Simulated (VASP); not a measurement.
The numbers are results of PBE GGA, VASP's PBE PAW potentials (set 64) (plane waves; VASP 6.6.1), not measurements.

VASP input:

**INCAR**
```
ISMEAR=0   ! Gaussian
MAGMOM=63*0.0159
ENCUT=400
GGA=PE   ! PBE
LHYPERFINE=.TRUE.
NELM=100   ! most electronic steps
ISPIN=2
ISYM=0
LREAL=Auto   ! projection in real space or not
NUPDOWN=1
LASPH=.TRUE.
LWAVE=.FALSE.
NELMIN=4
PREC=Normal
LCHARG=.FALSE.
LORBIT=11
SIGMA=0.05   ! width (eV)
ALGO=Fast   ! Davidson, then RMM-DIIS
SYSTEM=Mg31FO31
EDIFF=1E-6   ! SCF stop (eV)
```

POSCAR:
```
Mg31FO31
1
    8.4869590160     0.0000000000     0.0000000000
    0.0000000000     8.4869590160     0.0000000000
    0.0000000000     0.0000000000     8.4869590160
Mg O F
31 31 1
Direct
  0.5001321185   0.0001825481   0.9974500336
  0.7441390395   0.2560319005   0.9997069967
  0.7504873576   0.0000263064   0.2486861844
  0.0001762577   0.9999364939   0.9993619339
  0.2565578859   0.2561988694   0.0002019867
  0.7438466622   0.7436716426   0.9997306186
  0.2495287447   0.9999201874   0.2489659619
  0.5001220516   0.2426848275   0.2446166059
  0.7575348612   0.4997796923   0.2438127861
  0.4999743045   0.9999032453   0.5021977138
  0.7489753541   0.2511698606   0.5002315001
  0.7491996029   0.9998430096   0.7510246354
  0.0003037962   0.4997558940   0.9970180202
  0.2563057870   0.7437184815   0.0001497338
  0.0001590047   0.2493292776   0.2487547298
  0.2424985992   0.4999942209   0.2444672666
  0.4999966918   0.7573873221   0.2443020004
  0.9999883711   0.9999142260   0.5007946587
  0.2511266320   0.2511660215   0.5004146238
  0.4999679539   0.5001240730   0.5067235267
  0.7487949989   0.7486721597   0.5000349028
  0.2509048608   0.9999970651   0.7513670047
  0.5001447512   0.2559804709   0.7575984728
  0.7441599658   0.4999506915   0.7573717851
  0.9998582436   0.7504765079   0.2486643637
  0.9999954396   0.5000082626   0.5019700117
  0.2511318462   0.7488142051   0.5003815986
  0.0002497573   0.2506549422   0.7511384368
  0.2561164730   0.4999402539   0.7576734026
  0.4999596379   0.7440298805   0.7578518571
  0.0001125393   0.7491576305   0.7512302679
  0.7473603776   0.2527860390   0.2496918151
  0.0000514854   0.4998784756   0.2526814683
  0.0000850267   0.2497534794   0.4992625412
  0.2528049976   0.2527434015   0.2499615119
  0.7471577120   0.7469134193   0.2494495885
  0.9999333648   0.9999323603   0.2509764318
  0.5000174187   0.2514730466   0.4959131532
  0.7485912327   0.4999437537   0.4955295997
  0.9999364937   0.7501462934   0.4991907901
  0.7494059532   0.2506375494   0.7498675101
  0.0002110281   0.4999201690   0.7470662733
  0.0001701749   0.2478520833   0.0005841756
  0.2527517904   0.7472655864   0.2498256915
  0.5000969819   0.0000330723   0.2529660711
  0.2513464405   0.5000624460   0.4959189829
  0.4999934981   0.7486096098   0.4958108325
  0.7501629717   0.9998922547   0.4991151415
  0.2509437650   0.2507400605   0.7501962249
  0.5001104983   0.5000322339   0.7388226353
  0.7492479883   0.7491676837   0.7499710086
  0.0001322795   0.9998903931   0.7491355968
  0.5003475130   0.2361652275   0.0023545716
  0.7643655273   0.4998279774   0.0017281695
  0.0002362199   0.7519673540   0.0006428066
  0.2498147950   0.9999120358   0.4993870750
  0.2508520478   0.7492717481   0.7502407628
  0.5000261469   0.0000982692   0.7473289571
  0.2362006625   0.4998894006   0.0022827416
  0.5000303584   0.7641492171   0.0022456767
  0.7520766943   0.9998971003   0.0005660784
  0.2482333362   0.0002573606   0.0008984996
  0.4995986299   0.5000107283   0.2624959959
```

### KPOINTS
```
Automatic mesh
0
Gamma
1 1 1
0 0 0
```

POTCAR, in this order: Mg O F (PBE.64 set). Program: vasp_gam. Read from the step before: WAVECAR.

The resulting files:

### OSZICAR
```
       N       E                     dE             d eps       ncg     rms          rms(c)
DAV:   1    -0.371579064261E+03   -0.37158E+03   -0.12280E-03  1032   0.105E-01    0.206E-01
RMM:   2    -0.371578844392E+03    0.21987E-03   -0.35693E-03   744   0.955E-02    0.288E-01
RMM:   3    -0.371578726168E+03    0.11822E-03   -0.99778E-04   667   0.639E-02    0.838E-02
RMM:   4    -0.371578712109E+03    0.14058E-04   -0.32552E-04   707   0.330E-02    0.115E-02
RMM:   5    -0.371578724216E+03   -0.12107E-04   -0.27584E-05   673   0.117E-02    0.838E-03
RMM:   6    -0.371578725168E+03   -0.95169E-06   -0.79884E-06   596   0.446E-03
   1 F= -.37157873E+03 E0= -.37155921E+03  d E =-.390391E-01  mag=     1.0000
```

### OUTCAR
```
------------------------ aborting loop because EDIFF is reached ----------------------------------------
  FORCE on cell =-STRESS in cart. coord.  units (eV):
  Direction    XX          YY          ZZ          XY          YZ          ZX
  --------------------------------------------------------------------------------------
  Total      -16.5281915    -16.5583386    -18.4198649     -0.0169072      0.0047716     -0.0281325
  in kB      -43.3191178    -43.3981312    -48.2770483     -0.0443124      0.0125059     -0.0737332
  external PRESSURE =     -44.9980991 kB  Pullay stress =       0.0000000 kB
  volume of cell :      611.30
      direct lattice vectors                 reciprocal lattice vectors
     8.486959016  0.000000000  0.000000000     0.117827834  0.000000000  0.000000000
     0.000000000  8.486959016  0.000000000     0.000000000  0.117827834  0.000000000
     0.000000000  0.000000000  8.486959016     0.000000000  0.000000000  0.117827834
 POSITION                                       TOTAL-FORCE (eV/Angst)
 -----------------------------------------------------------------------------------
      4.24460      0.00155      8.46532        -0.000152     -0.009459     -0.010593
      6.31548      2.17293      8.48447        -0.005581      0.005267      0.005758
      6.36936      0.00022      2.11059        -0.001017     -0.005387      0.006057
      0.00150      8.48642      8.48154        -0.003982      0.001764     -0.017541
      2.17740      2.17435      0.00171        -0.005747      0.001960     -0.004973
      6.31300      6.31151      8.48467        -0.002778     -0.000745      0.006817
      2.11774      8.48628      2.11296         0.004194      0.004123     -0.000330
      4.24452      2.05966      2.07605        -0.002512     -0.001565     -0.012903
      6.42917      4.24161      2.06923        -0.008916      0.007312      0.013888
      4.24326      8.48614      4.26213         0.002424      0.004271     -0.006868
      6.35652      2.13167      4.24544        -0.006619     -0.001770     -0.006439
      6.35843      8.48563      6.37392         0.006850      0.004890      0.002854
      0.00258      4.24141      8.46165        -0.003796      0.006495      0.004211
      2.17526      6.31191      0.00127         0.002335      0.002021     -0.000815
      0.00135      2.11605      2.11117        -0.003921      0.010023      0.004356
      2.05808      4.24343      2.07478         0.010510     -0.000016     -0.004168
      4.24345      6.42792      2.07338         0.001663     -0.002813     -0.001223
      8.48686      8.48623      4.25022         0.000838     -0.001406      0.004401
      2.13130      2.13164      4.24700         0.008650      0.000519     -0.003777
      4.24321      4.24453      4.30054         0.002944     -0.007550     -0.015493
      6.35499      6.35395      4.24378         0.000087      0.003507      0.004253
      2.12942      8.48693      6.37682        -0.003226      0.000305     -0.006442
      4.24471      2.17250      6.42971        -0.000571      0.010808      0.005281
      6.31566      4.24306      6.42778        -0.010589     -0.001571      0.008305
      8.48576      6.36926      2.11040         0.007965     -0.007196      0.006590
      8.48692      4.24355      4.26020         0.000754     -0.002826     -0.002229
      2.13135      6.35516      4.24672         0.001668     -0.000101     -0.003304
      0.00212      2.12730      6.37488        -0.005389     -0.000429     -0.001586
      2.17365      4.24297      6.43034         0.007295      0.002413      0.002126
      4.24314      6.31455      6.43186         0.006339     -0.011382     -0.004857
      0.00096      6.35807      6.37566        -0.002026      0.002428     -0.008038
      6.34282      2.14538      2.11912         0.006820     -0.012707      0.004213
      0.00044      4.24245      2.14450         0.000512      0.003072      0.003626
      0.00072      2.11965      4.23722         0.000218     -0.003905      0.005121
      2.14555      2.14502      2.12141        -0.006818     -0.010658     -0.000267
      6.34110      6.33902      2.11707         0.013257      0.021119      0.014683
      8.48639      8.48638      2.13003         0.004971     -0.000711     -0.003828
      4.24363      2.13424      4.20879         0.002343     -0.004113     -0.003793
      6.35326      4.24300      4.20554         0.001220      0.001146      0.008401
      8.48642      6.36646      4.23661         0.002257      0.001163      0.006450
      6.36018      2.12715      6.36409         0.000905      0.000065      0.004832
      0.00179      4.24280      6.34032        -0.003094      0.002177      0.017409
      0.00144      2.10351      0.00496        -0.000128      0.008183     -0.004561
      2.14509      6.34201      2.12026        -0.008806      0.006785      0.004103
      4.24430      0.00028      2.14691        -0.001870     -0.000358     -0.005524
      2.13317      4.24401      4.20884         0.003122     -0.002717     -0.002415
      4.24342      6.35342      4.20793         0.000192     -0.001684     -0.000916
      6.36660      8.48604      4.23597         0.005645      0.000890      0.010903
      2.12975      2.12802      6.36688        -0.004891     -0.002599     -0.003873
      4.24442      4.24375      6.27036        -0.000684     -0.001702     -0.000410
      6.35884      6.35816      6.36497         0.005300      0.003271      0.000173
      0.00112      8.48603      6.35788        -0.002149      0.001264     -0.007410
      4.24643      2.00432      0.01998        -0.008215     -0.005671     -0.002315
      6.48714      4.24202      0.01467        -0.009813      0.005480      0.016209
      0.00200      6.38192      0.00546        -0.005717     -0.006715     -0.010576
      2.12017      8.48621      4.23828        -0.001502      0.003243      0.003451
      2.12897      6.35904      6.36726        -0.003279     -0.001234     -0.004540
      4.24370      0.00083      6.34255         0.003404     -0.005557      0.007909
      2.00463      4.24254      0.01937        -0.002530      0.004477     -0.000576
      4.24374      6.48530      0.01906         0.000575     -0.004713      0.000900
      6.38284      8.48609      0.00480        -0.002091      0.003331     -0.005483
      2.10675      0.00218      0.00763        -0.002575     -0.012506     -0.014621
      4.24007      4.24357      2.22779         0.015733     -0.002000     -0.000591
 -----------------------------------------------------------------------------------
    total drift:                                0.003146     -0.001690     -0.017123
  FREE ENERGIE OF THE ION-ELECTRON SYSTEM (eV)
  ---------------------------------------------------
  free  energy   TOTEN  =      -371.5787251678 eV

  energy  without entropy=     -371.5396860811  energy(sigma->0) =     -371.55920562

 total charge

# of ion       s       p       d       tot
------------------------------------------
    1        0.156   0.189   0.085   0.430
    2        0.144   0.171   0.074   0.389
    3        0.143   0.170   0.073   0.386
    4        0.145   0.174   0.077   0.396
    5        0.144   0.171   0.074   0.389
    6        0.144   0.171   0.074   0.389
    7        0.143   0.170   0.073   0.386
    8        0.145   0.173   0.076   0.393
    9        0.145   0.173   0.076   0.394
   10        0.144   0.173   0.075   0.393
   11        0.143   0.172   0.074   0.389
   12        0.143   0.170   0.074   0.386
   13        0.156   0.190   0.085   0.430
   14        0.144   0.171   0.074   0.389
   15        0.143   0.170   0.073   0.386
   16        0.145   0.173   0.076   0.394
   17        0.145   0.173   0.076   0.394
   18        0.144   0.174   0.076   0.393
   19        0.143   0.172   0.074   0.389
   20        0.152   0.185   0.083   0.420
   21        0.143   0.172   0.074   0.389
...
```
(Selected blocks of OUTCAR.)

**OUTCAR**
```
 val. band max:        2.9059262672   @ k =   0.0000   0.0000   0.0000

 cond. band min:       7.3340425572   @ k =   0.0000   0.0000   0.0000


 Fermi energy:         3.0978206665

 spin component 1

 k-point     1 :       0.0000    0.0000    0.0000
  band No.  band energies     occupation
      1     -20.6009      1.00000
      2     -14.3152      1.00000
      3     -13.6750      1.00000
      4     -13.6679      1.00000
      5     -13.6587      1.00000
      6     -13.6586      1.00000
      7     -13.5825      1.00000
      8     -13.4889      1.00000
      9     -13.3180      1.00000
     10     -13.2980      1.00000
     11     -13.2979      1.00000
     12     -13.2568      1.00000
     13     -13.2442      1.00000
     14     -13.2139      1.00000
     15     -13.1694      1.00000
     16     -13.1690      1.00000
     17     -13.1437      1.00000
     18     -13.1395      1.00000
     19     -13.1388      1.00000
     20     -13.1294      1.00000
     21     -13.0521      1.00000
     22     -12.9754      1.00000
     23     -12.9528      1.00000
     24     -12.9525      1.00000
     25     -12.8712      1.00000
     26     -12.8624      1.00000
     27     -12.8109      1.00000
     28     -12.7916      1.00000
     29     -12.7146      1.00000
     30     -12.7141      1.00000
     31     -12.6650      1.00000
     32     -12.5782      1.00000
     33      -2.7740      1.00000
     34      -2.7718      1.00000
     35      -2.3328      1.00000
     36      -1.6700      1.00000
     37      -1.5813      1.00000
     38      -1.5810      1.00000
     39      -1.4403      1.00000
     40      -1.0790      1.00000
     41      -1.0783      1.00000
     42      -1.0753      1.00000
     43      -0.6632      1.00000
     44      -0.6622      1.00000
     45      -0.6378      1.00000
     46      -0.6376      1.00000
     47      -0.6080      1.00000
     48      -0.6077      1.00000
     49      -0.5573      1.00000
...
```

At this cut-off the stress carries a Pulay error, which pulls relaxed volumes low.  The supercell is sampled at Γ alone, which is coarse: total energies, pressure and levels can be off, energies of defects by several tenths of an eV.

The cell is a neutral supercell with a defect, built from MgO (rock salt): F_O-vac_Mg, fluorine on an oxygen site beside a magnesium vacancy. It has one hole in the valence band. PBE spreads this hole over many oxygen atoms, and the smearing shares it among several levels, so the printed band edges aren't those of a filled valence band. Semilocal functionals tend to delocalize such holes too much; a hybrid may localize it on oxygen beside the vacancy.
